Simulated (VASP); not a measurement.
# HfGeS (P1) in VASP: further runs

Runs on HfGeS. Level: PBE. Tasks: single point.

All numbers are computed with VASP 6.6.1; they aren't measurements. Logs are shortened: lines on timing, memory, paths and dates and some standing lists are left out, and cuts for length are marked.

## (1) The cell of the first run

The typed cell holds 24 atoms: a = 7.406 Å, b = 7.468 Å, c = 8.097 Å, α = 90.75°, β = 90.40°, γ = 89.92°.

The cell was built by a generator and needn't be a form met in nature.

## (2) Single point, PBE (2 Ge and 2 Hf atoms exchanged at random in the cell repeated 4 times)

INCAR reads:

```
ALGO = Fast
EDIFF = 1E-6
ENCUT = 520
GGA = PE
ISIF = 2
ISMEAR = 0
ISYM = 0
LASPH = T
LCHARG = F
LREAL = Auto
LWAVE = F
NBANDS = 138
NELM = 100
PREC = Accurate
SIGMA = 0.1
```

KPOINTS reads:

```
Automatic mesh
0
Gamma
  2 2 2
  0.5 0.5 0.5
```

POSCAR reads:

```
HfGeS
1.0
    0.0048336274     -7.4063210752     -0.0260327847
    7.4681906372     -0.0048336274     -0.0482672371
   -0.0530569507      0.0286161019      8.0965062189
Hf Ge S
8 8 8
Direct
    0.2018558193      0.0003889090      0.3149655233
    0.2524860047      0.5069948529      0.2849606015
    0.7356115527      0.5015863878      0.2801339512
   -0.0000729326      0.3028571723      0.7073580799
    0.4971422504      0.2539710074      0.7239404862
    0.5031546245      0.7597782700      0.7286074471
    0.5364167771      1.0106538847      0.1251696738
    0.9733925756     -0.0341027549     -0.1181844178
    0.8646521404      0.9977242597      0.2155782836
   -0.0021486250      0.6625821190      0.7094807169
    0.4788684018      0.4965868990      0.0006983391
    0.0097892986      0.5052495383      0.0106156619
    0.2437541786      0.2230765519     -0.0010803303
    0.7627539559      0.2627894293     -0.0136687721
    0.2627730284      0.7806176310      0.0127487792
    0.7381860788      0.7295418022      1.0039807486
    0.2413415855      0.0204214194      0.6407168560
    0.7405948899      0.0184855483      0.6430626860
    0.2846533848      0.5048620649      0.6175758605
    0.7109208890      0.5024092243      0.6154543688
    0.9983231111      0.2859009877      0.3840569160
    0.4813039052      0.2478059575      0.3670746151
   -0.0036600924      0.7218337527      0.3860217336
    0.4846163078      0.7652704075      0.3755009603
```

Potentials or basis: VASP PAW PBE potentials, release 64 (Hf_pv, Ge_d, S).

Started as:

```bash
$ cat potpaw_PBE.64/Hf_pv/POTCAR potpaw_PBE.64/Ge_d/POTCAR potpaw_PBE.64/S/POTCAR > POTCAR
$ mpirun -np 1 vasp_std > vasp.out
```

OUTCAR:

```text
EDIFF = 1E-6
   ENCUT = 520
   GGA = PE
   ISIF = 2
   ISMEAR = 0
   ISYM = 0
   LASPH = T
   LREAL = Auto
   NELM = 100
   PREC = Accurate

 ion  position               nearest neighbor table
   1  0.202  0.000  0.315-   9 2.62  23 2.65  17 2.65  21 2.67  24 2.78  22 2.80   7 2.93  15 2.97
                            13 3.09   2 3.71   2 3.81
   2  0.252  0.507  0.285-  23 2.61  21 2.64  22 2.66  24 2.68  19 2.70  12 2.85  11 2.86  15 3.03
                            13 3.12   3 3.58   1 3.71   1 3.81   3 3.83
   3  0.736  0.502  0.280-  21 2.66  23 2.67  20 2.72  22 2.77  24 2.81  16 2.83  11 2.95  14 2.96
                            12 2.99   2 3.58   2 3.83
   4  1.000  0.303  0.707-  21 2.62  10 2.69  19 2.70  20 2.71  17 2.81  12 2.87  14 2.89  18 2.90
                             8 2.91  13 3.03   5 3.70   5 3.75
   5  0.497  0.254  0.724-  19 2.60  18 2.60  20 2.61  17 2.65  11 2.87  14 2.89  22 2.89  13 2.93
                             6 3.69   4 3.70   4 3.75   7 3.75   6 3.78
   6  0.503  0.760  0.729-  20 2.62  19 2.64  18 2.71  16 2.83  17 2.84  24 2.86  15 2.92  11 2.98
                             5 3.69   7 3.70   5 3.78
   7  0.536  0.011  0.125-   9 2.54  22 2.66  16 2.75  14 2.78  24 2.78  15 2.80  13 2.87   1 2.93
                             6 3.70   5 3.75   8 3.81
   8  0.973  0.966  0.882-  18 2.61  10 2.65  16 2.68  15 2.76  17 2.83   9 2.83  14 2.83   4 2.91
                            13 2.92   7 3.81
   9  0.865  0.998  0.216-   7 2.54   1 2.62  23 2.67  21 2.72  16 2.78  14 2.83   8 2.83
  10  0.998  0.663  0.709-  19 2.54  20 2.55   8 2.65  23 2.66   4 2.69  12 2.72
  11  0.479  0.497  0.001-  16 2.59  15 2.66  13 2.69  14 2.73   2 2.86   5 2.87   3 2.95   6 2.98

  12  0.010  0.505  0.011-  14 2.58  16 2.62  10 2.72  13 2.73  15 2.78   2 2.85   4 2.87   3 2.99

  13  0.244  0.223  0.999-  11 2.69  12 2.73   7 2.87   8 2.92   5 2.93   4 3.03   1 3.09   2 3.12

  14  0.763  0.263  0.986-  12 2.58  11 2.73   7 2.78   9 2.83   8 2.83   5 2.89   4 2.89   3 2.96

  15  0.263  0.781  0.013-  11 2.66   8 2.76  12 2.78   7 2.80   6 2.92   1 2.97   2 3.03
  16  0.738  0.730  0.004-  11 2.59  12 2.62   8 2.68   7 2.75   9 2.78   3 2.83   6 2.83
  17  0.241  0.020  0.641-   1 2.65   5 2.65   4 2.81   8 2.83   6 2.84
  18  0.741  0.018  0.643-   5 2.60   8 2.61   6 2.71   4 2.90
  19  0.285  0.505  0.618-  10 2.54   5 2.60   6 2.64   2 2.70   4 2.70
  20  0.711  0.502  0.615-  10 2.55   5 2.61   6 2.62   4 2.71   3 2.72
  21  0.998  0.286  0.384-   4 2.62   2 2.64   3 2.66   1 2.67   9 2.72
  22  0.481  0.248  0.367-   7 2.66   2 2.66   3 2.77   1 2.80   5 2.89
  23  0.996  0.722  0.386-   2 2.61   1 2.65  10 2.66   3 2.67   9 2.67
  24  0.485  0.765  0.376-   2 2.68   1 2.78   7 2.78   3 2.81   6 2.86

IMPORTANT INFORMATION: All symmetrisations will be switched off!
NOSYMM: (Re-)initialisation of all symmetry stuff for point group C_1.

----------------------------------------------------------------------------------------

                                     Primitive cell

  volume of cell :     447.8078

  direct lattice vectors                    reciprocal lattice vectors
     0.004833627 -7.406321075 -0.026032785    -0.000084309 -0.135021532  0.000476664
     7.468190637 -0.004833627 -0.048267237     0.133906966  0.000084309  0.000877203
    -0.053056951  0.028616102  8.096506219     0.000798014 -0.000433634  0.123516826

  length of vectors
     7.406368404  7.468348176  8.096730629     0.135022399  0.133909865  0.123520165

  position of ions in fractional coordinates (direct lattice)
     0.201855819  0.000388909  0.314965523
     0.252486005  0.506994853  0.284960602
     0.735611553  0.501586388  0.280133951
     0.999927067  0.302857172  0.707358080
     0.497142250  0.253971007  0.723940486
     0.503154624  0.759778270  0.728607447
[... 16 lines left out ...]
     0.996339908  0.721833753  0.386021734
     0.484616308  0.765270407  0.375500960

  ion indices of the primitive-cell ions
   primitive index   ion index
                 1           1
                 2           2
                 3           3
                 4           4
                 5           5
                 6           6
[... 16 lines left out ...]
                23          23
                24          24

----------------------------------------------------------------------------------------

 KPOINTS: Automatic mesh

Automatic generation of k-mesh.
 Grid dimensions read from file:
 generate k-points for:    2    2    2

 Generating k-lattice:

  Cartesian coordinates                     Fractional coordinates (reciprocal lattice)
    -0.000042155 -0.067510766  0.000238332     0.500000000  0.000000000  0.000000000
     0.066953483  0.000042155  0.000438602     0.000000000  0.500000000  0.000000000
     0.000399007 -0.000216817  0.061758413    -0.000000000  0.000000000  0.500000000

  Length of vectors
     0.067511200  0.066954933  0.061760082

  Shift w.r.t. Gamma in fractional coordinates (k-lattice)
     0.500000000  0.500000000  0.500000000

 Subroutine IBZKPT returns following result:
 ===========================================

 Found      4 irreducible k-points:

 Following reciprocal coordinates:
            Coordinates               Weight
  0.250000  0.250000  0.250000      2.000000
 -0.250000  0.250000  0.250000      2.000000
  0.250000 -0.250000  0.250000      2.000000
 -0.250000 -0.250000  0.250000      2.000000
   k-points           NKPTS =      4   k-points in BZ     NKDIM =      4   number of bands    NBANDS=    138
   number of dos      NEDOS =    301   number of ions     NIONS =     24
   total plane-waves  NPLWV = 188160
   dimension x,y,z NGX =    56 NGY =   56 NGZ =   60
   dimension x,y,z NGXF=   112 NGYF=  112 NGZF=  120
   ions per type =               8   8   8
   NGX,Y,Z   is equivalent  to a cutoff of  12.57, 12.47, 12.32 a.u.
   NGXF,Y,Z  is equivalent  to a cutoff of  25.14, 24.93, 24.64 a.u.
 SYSTEM =  unknown system
   PREC   = accura    normal or accurate (medium, high low for compatibility)
   ISTART =      0    job   : 0-new  1-cont  2-samecut
   ICHARG =      2    charge: 1-file 2-atom 10-const
   ISPIN  =      1    spin polarized calculation?
   LNONCOLLINEAR =      F non collinear calculations
   LSORBIT =      F    spin-orbit coupling
   LASPH  =      T    aspherical Exc in radial PAW
   ENCUT  =  520.0 eV  38.22 Ry    6.18 a.u.  13.77 13.89 15.05*2*pi/ulx,y,z
   NELM   =    100;   NELMIN=  2; NELMDL= -5     # of ELM steps
   EDIFF  = 0.1E-05   stopping-criterion for ELM
   LREAL  =      T    real-space projection
   EDIFFG = 0.1E-04   stopping-criterion for IOM
   NSW    =      0    number of steps for IOM
   IBRION =     -1    ionic relax: 0-MD 1-quasi-New 2-CG
   NFREE  =      0    steps in history (QN), initial steepest desc. (CG)
   ISIF   =      2    stress and relaxation
   ISYM   =      0    0-nonsym 1-usesym 2-fastsym
   POTIM  = 0.5000    time-step for ionic-motion
   TEBEG  =    0.0;   TEEND  =   0.0 temperature during run
   PSTRESS=    0.0 pullay stress
   NELECT =     240.0000    total number of electrons
   NUPDOWN=      -1.0000    fix difference up-down
   EMIN   =  10.00;   EMAX   =-10.00  energy-range for DOS
   EFERMI =   0.00;   METHOD = LEGACY
   ISMEAR =     0;   SIGMA  =   0.10  broadening in eV -4-tet -1-fermi 0-gaus
   EFERMI_NEDOS =   21; number of points for ismear=-14 and -15
   IALGO  =     68    algorithm
   IMIX   =      4    mixing-type and parameters
     AMIX     =   0.40;   BMIX     =  1.00
     AMIX_MAG =   1.60;   BMIX_MAG =  1.00
  volume/ion in A,a.u.               =      18.66       125.91
  Fermi-wavevector in a.u.,A,eV,Ry     =   1.329785  2.512929 24.059558  1.768328
  Thomas-Fermi vector in A             =   2.458921
   LORBIT       =      0    0 simple, 1 ext, 2 COOP (PROOUT), +10 PAW based schemes
   GGA     = PE    functional components
   LHFCALC =     F    Hartree Fock is set to
   AEXX    =    0.0000 exact exchange contribution
   IVDW    =     0    specifies the selected vdW correction
   LEPSILON=     F    determine dielectric tensor
   LRPA    =     F    only Hartree local field effects (RPA)
 non-spin polarized calculation
 RMM-DIIS sequential band-by-band and
 Gauss-broadening in eV      SIGMA  =   0.10
  energy-cutoff  :      520.00
  volume of cell :      447.81
 maximum number of plane-waves:     12073
   NGX = 27   NGY = 27   NGZ = 31

 number of electron     240.0000020 magnetization

 Free energy of the ion-electron system (eV)
  ---------------------------------------------------
  ext. energy  EPLUGINS =         0.00000000
  ---------------------------------------------------
  free energy    TOTEN  =      -167.88982448 eV

  energy without entropy =     -167.88650997  energy(sigma->0) =     -167.88816723

 E-fermi :   6.6098     XC(G=0): -11.1742

 val. band max:        6.4574789928   @ k =  -0.2500  -0.2500   0.2500
 cond. band min:       6.7658732187   @ k =   0.2500   0.2500   0.2500
 fundamental gap:      0.3083942259
 Fermi energy:         6.6097516942

 k-point     1 :       0.2500    0.2500    0.2500
  band No.  band energies     occupation
      1     -25.3358      2.00000
      2     -25.2825      2.00000
      3     -25.2248      2.00000
      4     -25.2018      2.00000
      5     -25.1737      2.00000
      6     -25.1456      2.00000
[... 124 lines left out ...]
    131       8.4777      0.00000
    132       8.5413      0.00000

 k-point     2 :      -0.2500    0.2500    0.2500
  band No.  band energies     occupation
      1     -25.3358      2.00000
      2     -25.2825      2.00000
      3     -25.2248      2.00000
      4     -25.2018      2.00000
      5     -25.1737      2.00000
      6     -25.1456      2.00000
[... 124 lines left out ...]
    131       8.4969      0.00000
    132       8.6020      0.00000

 k-point     3 :       0.2500   -0.2500    0.2500
  band No.  band energies     occupation
      1     -25.3358      2.00000
      2     -25.2825      2.00000
      3     -25.2248      2.00000
      4     -25.2018      2.00000
      5     -25.1738      2.00000
      6     -25.1457      2.00000
[... 124 lines left out ...]
    131       8.4762      0.00000
    132       8.6406      0.00000

 k-point     4 :      -0.2500   -0.2500    0.2500
  band No.  band energies     occupation
      1     -25.3358      2.00000
      2     -25.2825      2.00000
      3     -25.2248      2.00000
      4     -25.2018      2.00000
      5     -25.1738      2.00000
      6     -25.1457      2.00000
[... 124 lines left out ...]
    131       8.4116      0.00000
    132       8.4712      0.00000
 [bands above 132 left out]

------------------------ aborting loop because EDIFF is reached ----------------------------------------

  FORCE on cell =-STRESS in cart. coord.  units (eV):
  Direction    XX          YY          ZZ          XY          YZ          ZX
  --------------------------------------------------------------------------------------
  -------------------------------------------------------------------------------------
  Total       -1.3784893     -1.4790431     -1.2017895      0.0255832      0.0231310     -0.0066258
  in kB       -4.9319919     -5.2917556     -4.2997910      0.0915323      0.0827586     -0.0237059
  external PRESSURE =      -4.8411795 kB  Pullay stress =       0.0000000 kB

 VOLUME and BASIS-vectors are now :
 -----------------------------------------------------------------------------
  energy-cutoff  :      520.00
  volume of cell :      447.81
      direct lattice vectors                 reciprocal lattice vectors
     0.004833627 -7.406321075 -0.026032785    -0.000084309 -0.135021532  0.000476664
     7.468190637 -0.004833627 -0.048267237     0.133906966  0.000084309  0.000877203
    -0.053056951  0.028616102  8.096506219     0.000798014 -0.000433634  0.123516826

 POSITION                                       TOTAL-FORCE (eV/Angst)
 -----------------------------------------------------------------------------------
     -0.01283     -1.48600      2.54485         0.002865     -0.011244      0.013651
      3.77244     -1.86429      2.27614         0.002953      0.000620      0.038431
      3.73464     -5.44258      2.22475        -0.002222     -0.004140      0.029888
      2.22910     -7.38700      5.68648        -0.010078     -0.008582     -0.018920
      1.86070     -3.66251      5.83619         0.010086     -0.000180     -0.026410
      5.63794     -3.70935      5.84940        -0.027307      0.001009     -0.022515
[... 16 lines left out ...]
      5.37513     -7.37166      3.06465        -0.018602     -0.027416     -0.030764
      5.69760     -3.58218      2.99069        -0.005029      0.016602     -0.016154
 -----------------------------------------------------------------------------------
    total drift:                               -0.000830      0.004457     -0.003305

  FREE ENERGIE OF THE ION-ELECTRON SYSTEM (eV)
  ---------------------------------------------------
  free  energy   TOTEN  =      -167.8898244830 eV

  energy  without entropy=     -167.8865099718  energy(sigma->0) =     -167.88816723
```

Run time: 9.1 min. Hardware: 1 thread of Intel Xeon Platinum 8488C (Sapphire Rapids), shared host; peak memory 0.52 GiB.

What came out:

- Free energy: -167.8898 eV
- Pressure: -0.5 GPa
- Largest force: 0.046 eV/Å
- Band gap on the k mesh: 0.31 eV, indirect (least direct gap 0.34 eV)

Forces in eV/Å, atoms in the order of the input:
```
Hf   0.003 -0.011  0.014
Hf   0.003  0.001  0.038
Hf  -0.002 -0.004  0.030
Hf  -0.010 -0.009 -0.019
Hf   0.010  0.000 -0.026
Hf  -0.027  0.001 -0.023
Hf   0.002  0.010  0.028
Hf   0.015  0.015 -0.014
Ge  -0.002 -0.003 -0.009
Ge  -0.006  0.000  0.012
Ge  -0.004 -0.003 -0.006
Ge  -0.005 -0.005 -0.001
Ge  -0.013 -0.003 -0.005
Ge  -0.010  0.007 -0.016
Ge   0.012 -0.003  0.012
Ge   0.016  0.011 -0.011
S    0.021 -0.005  0.006
S    0.023  0.009  0.038
S   -0.014 -0.009  0.011
S   -0.009  0.027  0.017
S    0.019 -0.022 -0.002
S    0.001  0.007 -0.027
S   -0.019 -0.027 -0.031
S   -0.005  0.017 -0.016
```

Stress tensor (GPa, compression positive):
```
-0.49  0.01  0.00
 0.01 -0.53  0.01
 0.00  0.01 -0.43
```

Caveat: spin-orbit coupling is left out, which moves the levels of the heavy elements. A k mesh can miss the band edges.

## (3) Single point, PBE (1 Ge and 1 Hf atoms exchanged at random in the cell repeated 4 times)

INCAR reads:

```
  ALGO = Fast
  EDIFF = 1E-6
  ENCUT = 520
  GGA = PE
  ISIF = 2
  ISMEAR = 0
  ISYM = 0
  LASPH = T
  LCHARG = T
  LELF = T
  LREAL = Auto
  LVHAR = T
  LWAVE = F
  NBANDS = 138
  NELM = 100
  PREC = Accurate
  SIGMA = 0.1
```

KPOINTS is that of step 2.

POSCAR reads:

```
HfGeS
1.0
   -0.0002485409     -7.3069804191      0.0000088016
    7.3770103273      0.0002485409     -0.0556782426
   -0.0612033742     -0.0000096750      8.0215936046
Ge Hf S
8 8 8
Direct
    0.2512048838      0.0818583283      0.2994777776
    0.4804277959      0.5094106170      0.9920205895
    0.0219136199      0.5093258269     -0.0080030606
    0.5107199022     -0.0021013501     -0.0185648655
    0.9916527790      0.9979711841      0.9813741532
    0.2512153080      0.2415138269      0.9942572544
    0.7511686825      0.2568719958     -0.0025235177
    0.7512222783      0.7381592606     -0.0103107060
    0.7512335268      0.9899265654      0.2690457173
    0.2511910850      0.4574055404      0.2901085374
    0.7511856724      0.4978058979      0.2757703367
   -0.0071095756      0.2466285438      0.7190738614
    0.5094798714      0.2466156455      0.7191076697
    1.0081331913      0.7481024073      0.7151193364
    0.4942440140      0.7481064691      0.7151291342
    0.2510878250      0.7864464720      1.1071183564
    0.2511997608      0.9998190247      0.6220046607
    0.7512002791      0.9853380094      0.6128328405
    0.2511998983      0.4895454052      0.6211860890
    0.7511720268      0.5008223004      0.6178105010
   -0.0267987470      0.2443088492      0.3835684716
    0.5291764859      0.2442572498      0.3835564178
    0.0045673243      0.7303374822      0.3663010119
    0.4978157313      0.7303657795      0.3662983535
```

Potentials or basis: VASP PAW PBE potentials, release 64 (Ge_d, Hf_pv, S).

Started as:

```bash
$ cat potpaw_PBE.64/Ge_d/POTCAR potpaw_PBE.64/Hf_pv/POTCAR potpaw_PBE.64/S/POTCAR > POTCAR
$ mpirun -np 1 vasp_std > vasp.out
```

Wall time 14 min (1 thread of Intel Xeon Platinum 8488C (Sapphire Rapids), shared host); peak memory 0.52 GiB.

It converged, with:

* Free energy: -170.0815 eV
* Pressure: -0.6 GPa
* Largest force: 0.048 eV/Å
* Band gap on the k mesh: 0.26 eV, indirect (least direct gap 0.27 eV)

Forces on the atoms (eV/Å):
```
Ge   0.017  0.000 -0.011
Ge   0.011  0.005 -0.003
Ge   0.011 -0.005 -0.004
Ge  -0.016  0.005 -0.003
Ge  -0.016 -0.006 -0.003
Ge  -0.004  0.000 -0.017
Ge   0.010  0.000  0.002
Ge   0.006  0.000 -0.001
Hf   0.005  0.001  0.025
Hf   0.039 -0.001  0.027
Hf   0.004  0.001  0.022
Hf  -0.011  0.001 -0.023
Hf  -0.011  0.000 -0.024
Hf   0.009 -0.006 -0.011
Hf   0.010  0.007 -0.012
Hf  -0.040  0.000  0.026
S   -0.012 -0.001  0.034
S    0.002 -0.001  0.023
S   -0.007  0.000  0.010
S   -0.006  0.002  0.006
S    0.009  0.010 -0.016
S    0.010 -0.013 -0.014
S   -0.009  0.016 -0.016
S   -0.010 -0.016 -0.017
```

Levels at points of the mesh, in eV from the valence-band top:
| k point | band 117 | band 118 | band 119 | band 120 | band 121 | band 122 | band 123 | band 124 |
| --- | --- | --- | --- | --- | --- | --- | --- | --- |
| (0.25, 0.25, 0.25) | -1.03 | -0.48 | -0.41 | 0.00 | 0.27 | 0.77 | 1.05 | 1.18 |

Caveat: spin-orbit coupling is left out, which moves the levels of the heavy elements. A k mesh can miss the band edges.
